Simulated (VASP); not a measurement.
A 63-atom supercell of GaSb (zinc blende) holds Sb vacancy in charge state +1. It is relaxed twice, with the total moment held at 0 and at 2 μB. Method: PBE GGA, VASP's PBE PAW potentials (set 64) (plane waves; VASP). Settings: PREC = Normal, LREAL = Auto, ISYM = 0, NELECT = 250.0, EDIFF = 1E-5, 400 eV cut-off, 1×1×1 Γ-centred mesh, Gaussian smearing of 0.050 eV, potentials Ga Sb.

The cell is charged, with a uniform compensating background. The supercell is sampled at Γ alone, which is coarse: total energies, pressure and levels can be off, energies of defects by several tenths of an eV.

Problem. Which spin state lies lower, and by how much?

Solution. The state with 0 μB lies lower, by 0.10 eV in this cell at Γ. The moment of the 2 μB state is spread thinly over many atoms, so this is not the splitting of a spin localised at the vacancy, and the difference is smaller than the possible error of the Γ-only mesh.

The cell is a supercell with a defect, built from GaSb (zinc blende).
